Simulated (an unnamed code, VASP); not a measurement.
# Al4GaN5 (AlN/GaN superlattice along [0001]) in two plane-wave programs, part 2 of 2

Aim: how closely do two programs agree when they are given the same cell, functional and k mesh? Of the first pair: The structure shown is the start of the unnamed-code relaxation below; VASP solves that cell, so the two are compared at the walk's first step.

VASP 6.6.1 and the unnamed code.

So far. Step 3 (VASP: single point, PBE, start cell, pair 1): The run ends at a pressure of 6.21 GPa, with forces up to 2.2 eV/Å.

**6. VASP: single point, PBE, relaxed cell, pair 2**

Level of this step: PBE; plane waves and PAW (Al, N, Ga_d) (VASP).

The same cell, functional, mesh and smearing now go to VASP, with its own data sets.

Contents of INCAR:

```
SYSTEM = Al4GaN5
PREC = Accurate
ENCUT = 600
EDIFF = 1E-06
NELM = 120
ISMEAR = 0
SIGMA = 0.025
LREAL = Auto
ALGO = Normal
GGA = PE
NBANDS = 256
LORBIT = 11
LWAVE = .FALSE.
LCHARG = .FALSE.
ISIF = 2
LASPH = .TRUE.
GGA_COMPAT = .FALSE.
EFERMI = MIDGAP
KPAR = 4
```

Contents of POSCAR:

```
Al4GaN5
1.0
    6.2944970000     -0.0000030000      0.0000090000
   -3.1472510000      5.4511940000     -0.0000020000
    0.0000360000      0.0000120000     25.3255360000
Al N Ga
32 40 8
Direct
    0.9989000000      0.9993500000      0.9999000000
    0.1655600000      0.3326800000      0.0986500000
    0.9989000000      0.9993500000      0.1974800000
    0.1655700000      0.3326900000      0.2963100000
    0.9989100000      0.9993600000      0.3951400000
    0.1655800000      0.3327000000      0.4939700000
    0.9989100000      0.9993700000      0.5928000000
    0.1655700000      0.3327000000      0.6916900000
    0.9988900000      0.4993500000      0.9999000000
    0.1655600000      0.8326800000      0.0986500000
    0.9989000000      0.4993500000      0.1974800000
    0.1655700000      0.8326900000      0.2963100000
    0.9989000000      0.4993600000      0.3951400000
    0.1655800000      0.8327000000      0.4939700000
    0.9989100000      0.4993700000      0.5928000000
    0.1655700000      0.8326900000      0.6916900000
    0.4988900000      0.9993500000      0.9999000000
    0.6655600000      0.3326800000      0.0986500000
    0.4989000000      0.9993500000      0.1974800000
    0.6655700000      0.3326900000      0.2963100000
    0.4989100000      0.9993600000      0.3951400000
    0.6655800000      0.3327000000      0.4939700000
    0.4989000000      0.9993700000      0.5928000000
    0.6655700000      0.3326900000      0.6916900000
    0.4988900000      0.4993500000      0.9999000000
    0.6655700000      0.8326900000      0.0986500000
    0.4989000000      0.4993500000      0.1974800000
    0.6655700000      0.8326900000      0.2963100000
    0.4989100000      0.4993600000      0.3951400000
    0.6655800000      0.8327000000      0.4939700000
    0.4989100000      0.4993700000      0.5928000000
    0.6655700000      0.8326900000      0.6916900000
    0.1655600000      0.3326800000      0.0231400000
    0.9989000000      0.9993500000      0.1219800000
    0.1655700000      0.3326900000      0.2208100000
    0.9989000000      0.9993500000      0.3196400000
    0.1655700000      0.3327000000      0.4184700000
    0.9989100000      0.9993700000      0.5173000000
    0.1655700000      0.3327000000      0.6161300000
    0.9989000000      0.9993600000      0.7146200000
    0.1655700000      0.3326900000      0.8195200000
    0.9989000000      0.9993500000      0.9243800000
    0.1655600000      0.8326800000      0.0231400000
    0.9989000000      0.4993500000      0.1219900000
    0.1655700000      0.8326900000      0.2208100000
    0.9989000000      0.4993600000      0.3196400000
    0.1655700000      0.8326900000      0.4184700000
    0.9989100000      0.4993700000      0.5173000000
    0.1655700000      0.8327000000      0.6161300000
    0.9989000000      0.4993600000      0.7146200000
    0.1655700000      0.8326900000      0.8195200000
    0.9989000000      0.4993500000      0.9243800000
    0.6655600000      0.3326800000      0.0231400000
    0.4989000000      0.9993500000      0.1219800000
    0.6655700000      0.3326900000      0.2208100000
    0.4989100000      0.9993600000      0.3196400000
    0.6655700000      0.3326900000      0.4184700000
    0.4989100000      0.9993600000      0.5173000000
    0.6655700000      0.3327000000      0.6161300000
    0.4989100000      0.9993600000      0.7146200000
    0.6655700000      0.3326900000      0.8195200000
    0.4989000000      0.9993500000      0.9243800000
    0.6655600000      0.8326800000      0.0231400000
    0.4989000000      0.4993500000      0.1219800000
    0.6655700000      0.8326800000      0.2208100000
    0.4989100000      0.4993600000      0.3196400000
    0.6655700000      0.8326900000      0.4184700000
    0.4989100000      0.4993600000      0.5173000000
    0.6655700000      0.8327000000      0.6161300000
    0.4989000000      0.4993600000      0.7146200000
    0.6655700000      0.8326900000      0.8195200000
    0.4989000000      0.4993500000      0.9243800000
    0.9989000000      0.9993600000      0.7932200000
    0.1655700000      0.3326900000      0.8977900000
    0.9989100000      0.4993600000      0.7932200000
    0.1655700000      0.8326900000      0.8977900000
    0.4989100000      0.9993700000      0.7932200000
    0.6655600000      0.3326800000      0.8977900000
    0.4989100000      0.4993700000      0.7932200000
    0.6655700000      0.8326900000      0.8977900000
```

Contents of KPOINTS:

```
Automatic mesh
0
Gamma
3 3 1
0 0 0
```

Potentials, in the order of the species: Al, N and Ga_d (PBE family, release 64).

Launch:

```console
$ mpirun -np 8 vasp_std
```

Log:

```text
[banner, memory and clock lines left out]
running    8 mpi-ranks, on    1 nodes
[...]
[... a notice as in an earlier step ...]

 LDA part: xc-table for (Slater+PW92), standard interpolation
 POSCAR, INCAR and KPOINTS ok, starting setup
[...]
entering main loop
       N       E                     dE             d eps       ncg     rms          rms(c)
DAV:   1     0.575285274084E+04    0.57529E+04   -0.16168E+05  2560   0.205E+03
DAV:   2     0.107682248522E+04   -0.46760E+04   -0.43419E+04  2576   0.598E+02
DAV:   3    -0.482814361373E+03   -0.15596E+04   -0.14389E+04  3656   0.251E+02
DAV:   4    -0.648889442752E+03   -0.16608E+03   -0.16306E+03  3200   0.912E+01
[...]
DAV:  16    -0.573425502554E+03    0.14410E-04   -0.15380E-04  4376   0.779E-02    0.662E-03
DAV:  17    -0.573425507721E+03   -0.51675E-05   -0.54823E-05  3120   0.202E-02    0.931E-03
DAV:  18    -0.573425508578E+03   -0.85685E-06   -0.31541E-06  2312   0.992E-03
   1 F= -.57342551E+03 E0= -.57342551E+03  d E =0.000000E+00
```

OUTCAR, selected parts (step 6):

```text
  FREE ENERGIE OF THE ION-ELECTRON SYSTEM (eV)
  ---------------------------------------------------
  free  energy   TOTEN  =      -573.4255085781 eV

  energy  without entropy=     -573.4255085781  energy(sigma->0) =     -573.42550858
```

The run ends at a pressure of -0.27 GPa, with forces up to 0.011 eV/Å.

**7. Differences**

What differs besides the data sets and the points named for the pairs above, as far as they apply: the unnamed code takes its cutoff from its data sets, VASP runs at 600 eV. Total energies have different zeros and are not compared.

Both answers:

```csv
quantity,unnamed code,VASP,difference
pressure (GPa),0.01,-0.27,+0.28
gap on the k mesh (eV),2.865,2.869,-0.004
```

The largest component of a force difference here is 12 meV/Å. A gap on the mesh is an upper bound, since the band edges may lie between its points.

**8. What came out**

* r.m.s. force difference (single point, PBE, start cell, pair 1): 0.77 % of the r.m.s. force
* difference in gap on the k mesh (single point, PBE, relaxed cell, pair 2): -0.0041 eV

In words: The r.m.s. force difference is 0.77 % of the r.m.s. force (single point, PBE, start cell, pair 1), within the 3 % picked in this series as the mark of a large difference. How closely two codes agree says nothing of how well the functional describes the real material.

[Lines on the potential files, build, host, timing and source positions are cut from VASP's logs without a mark.]

[Logs are printed without paths, hosts, clocks, repeated set-up lines and the standing remarks that a program may print on its own settings, such as how far it seeks lower states.]

[Hosts, paths, dates, database ids (printed as entryN), source tags and the programs' standing remarks are cut or masked in the printed files.]

[VASP runs that did not converge can be left out without a line of their own.]
